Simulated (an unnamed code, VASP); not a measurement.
# CdSe (CdSe (10-10), 4 units) in two plane-wave programs, part 2 of 2

Wanted: the spread between two codes on one cell, functional and k mesh. The cell is taken from a series of runs on this material, whose earlier steps may have relaxed, scaled, displaced or heated it; both programs get it as it stands.

VASP 6.6.1 and the unnamed code.

So far: Set-up; the unnamed code: relaxation, PBE; VASP: single point, PBE.

### 3. VASP: single point, PBE (continued)

Level of this step: PBE; plane waves and PAW (Cd, Se) (VASP).

Numbers of over 12 decimals in the logs are rounded to 6 here.

Parts of OUTCAR (step 3):

```text
ion  position               nearest neighbor table
   1  0.000  0.000  0.144-  10 2.63  10 2.63   9 2.64
   2  0.500  0.500  0.169-  11 2.63   9 2.63   9 2.63  10 2.64
   3  0.500  0.000  0.221-  10 2.63  12 2.63  12 2.63  11 2.64
   4  0.000  0.500  0.246-  13 2.63  11 2.63  11 2.63  12 2.64
   5  0.000  0.000  0.297-  12 2.63  14 2.63  14 2.63  13 2.64
   6  0.500  0.500  0.323-  15 2.63  13 2.63  13 2.63  14 2.64
   7  0.500  0.000  0.374-  14 2.63  16 2.63  16 2.63  15 2.64
   8  0.000  0.500  0.399-  15 2.63  15 2.63  16 2.64
   9  0.000  0.376  0.144-   2 2.63   2 2.63   1 2.64
  10  0.500  0.876  0.169-   3 2.63   1 2.63   1 2.63   2 2.64
  11  0.500  0.376  0.221-   2 2.63   4 2.63   4 2.63   3 2.64
  12  0.000  0.876  0.246-   5 2.63   3 2.63   3 2.63   4 2.64
  13  0.000  0.376  0.297-   4 2.63   6 2.63   6 2.63   5 2.64
  14  0.500  0.876  0.323-   7 2.63   5 2.63   5 2.63   6 2.64
  15  0.500  0.376  0.374-   6 2.63   8 2.63   8 2.63   7 2.64
  16  0.000  0.876  0.399-   7 2.63   7 2.63   8 2.64

  LATTYP: Found a simple orthorhombic cell.
 ALAT       =     4.3000000000
 B/A-ratio  =     1.6302325581
 C/A-ratio  =    11.3083865116

 Subroutine GETGRP returns: Found  4 space group operations
 (whereof  2 operations were pure point group operations)

The static configuration has the point symmetry C_1h.
 The point group associated with its full space group is C_2v.

 Found     12 irreducible k-points:

   k-points           NKPTS =     12   k-points in BZ     NKDIM =     12   number of bands    NBANDS=     89

   dimension x,y,z NGX =    28 NGY =   48 NGZ =  320
   dimension x,y,z NGXF=    56 NGYF=   96 NGZF=  640

   ENCUT  =  400.0 eV  29.40 Ry    5.42 a.u.   7.01 11.43 79.30*2*pi/ulx,y,z

   NELECT =     144.0000    total number of electrons

 k-points in reciprocal lattice and weights: Automatic mesh
   0.00000000  0.00000000  0.00000000       0.036
   0.14285714  0.00000000  0.00000000       0.071
   0.28571429  0.00000000  0.00000000       0.071
   0.42857143  0.00000000  0.00000000       0.071
   0.00000000  0.25000000  0.00000000       0.071
   0.14285714  0.25000000  0.00000000       0.143
   0.28571429  0.25000000  0.00000000       0.143
   0.42857143  0.25000000  0.00000000       0.143
   0.00000000  0.50000000  0.00000000       0.036
   0.14285714  0.50000000  0.00000000       0.071
   0.28571429  0.50000000  0.00000000       0.071
   0.42857143  0.50000000  0.00000000       0.071

 dipolmoment           0.000000      0.000000      0.000017 electrons x Angstroem

 average (electrostatic) potential at core
       1 -44.5910       2 -43.8892       3 -44.3033       4 -44.1584       5 -44.1584
       6 -44.3032       7 -43.8891       8 -44.5909       9 -59.9869      10 -60.9756
      11 -60.5613      12 -60.7187      13 -60.7187      14 -60.5612      15 -60.9755
      16 -59.9868

 E-fermi :  -2.8353

 k-point     1 :       0.0000    0.0000    0.0000
  band No.  band energies     occupation
    ...
     68      -3.5769      2.00000
     69      -3.3520      1.99993
     70      -3.3372      1.99991
     71      -3.1980      1.99859
     72      -3.1140      1.99243
     73      -2.5803      0.01212
     74      -2.0151      0.00000
     75      -1.0301      0.00000
     76      -0.5717      0.00000
     77      -0.2692      0.00000
    ...

 k-point     2 :       0.1429    0.0000    0.0000
  band No.  band energies     occupation
    ...
     68      -3.7663      2.00000
     69      -3.5628      2.00000
     70      -3.5029      2.00000
     71      -3.3933      1.99997
     72      -3.2841      1.99975
     73      -1.9596      0.00000
     74      -1.7443      0.00000
     75      -0.7567      0.00000
     76      -0.0539      0.00000
     77       0.1335      0.00000
    ...

 k-point     3 :       0.2857    0.0000    0.0000
  band No.  band energies     occupation
    ...
     68      -4.0918      2.00000
     69      -3.9185      2.00000
     70      -3.7973      2.00000
     71      -3.4907      2.00000
     72      -3.4339      1.99999
     73      -1.4408      0.00000
     74      -1.4146      0.00000
     75      -0.3347      0.00000
     76       0.3471      0.00000
     77       0.4883      0.00000
    ...

  Total        6.3591826      4.2686153      6.4466844      0.0000000      0.0000000      0.0000000
  in kB        6.9511443      4.6659709      7.0467915      0.0000000      0.0000000      0.0000000
  external PRESSURE =       6.2213022 kB  Pullay stress =       0.0000000 kB

  energy-cutoff  :      400.00
  volume of cell :     1465.74
      direct lattice vectors                 reciprocal lattice vectors
     4.300000000  0.000000000  0.000000000     0.232558140  0.000000000  0.000000000
     0.000000000  7.010000000  0.000000000     0.000000000  0.142653352  0.000000000
     0.000000000  0.000000000 48.626062000     0.000000000  0.000000000  0.020565104

 POSITION                                       TOTAL-FORCE (eV/Angst)
 -----------------------------------------------------------------------------------
      0.00000      0.00000      7.00000         0.000000      0.756585      0.594731
      2.15000      3.50500      8.24130         0.000000     -0.467353     -0.254052
      2.15000      0.00000     10.72391         0.000000      0.181631      0.184573
      0.00000      3.50500     11.96521         0.000000     -0.059133     -0.092808
      0.00000      0.00000     14.44782         0.000000     -0.059133      0.092808
      2.15000      3.50500     15.68912         0.000000      0.181631     -0.184573
      2.15000      0.00000     18.17173         0.000000     -0.467353      0.254052
      0.00000      3.50500     19.41303         0.000000      0.756585     -0.594731
      0.00000      2.63576      7.00000         0.000000     -0.133688     -0.617588
      2.15000      6.14076      8.24130         0.000000     -0.266350     -0.620105
      2.15000      2.63576     10.72391         0.000000      0.001713      0.221386
      0.00000      6.14076     11.96521         0.000000     -0.013406     -0.151594
      0.00000      2.63576     14.44782         0.000000     -0.013406      0.151594
      2.15000      6.14076     15.68912         0.000000      0.001713     -0.221386
      2.15000      2.63576     18.17173         0.000000     -0.266350      0.620105
      0.00000      6.14076     19.41303         0.000000     -0.133688      0.617588
 -----------------------------------------------------------------------------------
    total drift:                                0.000000      0.000057      0.001956

  FREE ENERGIE OF THE ION-ELECTRON SYSTEM (eV)
  ---------------------------------------------------
  free  energy   TOTEN  =       -41.9201004306 eV

  energy  without entropy=      -41.9198021677  energy(sigma->0) =      -41.91995130

 vacuum level on the upper side and lower side of the slab         1.854         1.854

 total charge
# of ion       s       p       d       tot
------------------------------------------
    1        0.469   0.244   9.549  10.262
    2        0.448   0.317   9.549  10.314
    3        0.445   0.313   9.550  10.309
    4        0.446   0.316   9.551  10.313
    5        0.446   0.316   9.551  10.313
    6        0.445   0.313   9.550  10.309
    7        0.448   0.317   9.549  10.314
    8        0.469   0.244   9.549  10.262
    9        1.451   2.352   0.017   3.819
   10        1.449   2.382   0.023   3.854
   11        1.445   2.398   0.023   3.865
   12        1.444   2.397   0.023   3.864
   13        1.444   2.397   0.023   3.864
   14        1.445   2.398   0.023   3.865
   15        1.449   2.382   0.023   3.854
   16        1.451   2.352   0.017   3.819
--------------------------------------------------
tot         15.193  21.438  76.568 113.199

[... 3 further parts left out ...]
```

### 4. Differences

Known differences besides the potentials themselves: the unnamed code cuts the interaction across the vacuum, VASP repeats the sheet with a dipole correction; the data sets differ in valence electrons: 288 a cell in the unnamed code, 144 in VASP; the data sets hold 288 valence electrons in the unnamed code (default PAW (the set named soft_2) files) and 144 in VASP; the cutoff is 420 eV in the unnamed code and 400 eV in VASP. Total energies have different zeros and are not compared.

Forces on 7 of the 16 atoms, those with the largest forces and the largest differences (eV/Å; atoms numbered as in POSCAR):

| atom | unnamed code x, y, z | VASP x, y, z |
| --- | --- | --- |
| Cd1 | 0.000, 0.764, 0.620 | 0.000, 0.757, 0.595 |
| Cd7 | 0.000, -0.467, 0.251 | 0.000, -0.467, 0.254 |
| Cd8 | 0.000, 0.764, -0.620 | 0.000, 0.757, -0.595 |
| Se9 | 0.000, -0.146, -0.586 | 0.000, -0.134, -0.618 |
| Se10 | 0.000, -0.260, -0.616 | 0.000, -0.266, -0.620 |
| Se15 | 0.000, -0.260, 0.616 | 0.000, -0.266, 0.620 |
| Se16 | 0.000, -0.146, 0.586 | 0.000, -0.134, 0.618 |

The forces differ by 8.9 meV/Å r.m.s., which is 2.9 % of the r.m.s. force of 0.30 eV/Å (both taken over all components).

### 5. Results

| Property | Result |
| --- | --- |
| r.m.s. force difference (single point, PBE) | 2.9 % of the r.m.s. force |

The r.m.s. force difference is 2.9 % of the r.m.s. force (single point, PBE), at about the 3 % picked in this series as the mark of a large difference. 1 further run of this series is not shown here. How closely two codes agree says nothing of how well the functional describes the real material.

Wall times of the underlying runs (PBE, CdSe, 16 atoms, k-mesh 7×4×1), on shared hosts:

| program | run | cutoff | hardware | wall time |
| --- | --- | --- | --- | --- |
| VASP | SCF | 400 eV | 4 MPI ranks of Intel Xeon Platinum 8488C (Sapphire Rapids) | not given |
| unnamed code | cell relaxation | 420 eV | 4 threads of Arm Neoverse N1 | 21 min |

[Lines on the potential files, build, host, timing and source positions are cut from VASP's logs without a mark.]

[Logs are printed without paths, hosts, clocks, repeated set-up lines and the standing remarks that a program may print on its own settings, such as how far it seeks lower states.]

[Hosts, paths, dates, database ids (printed as entryN), source tags and the programs' standing remarks are cut or masked in the printed files.]
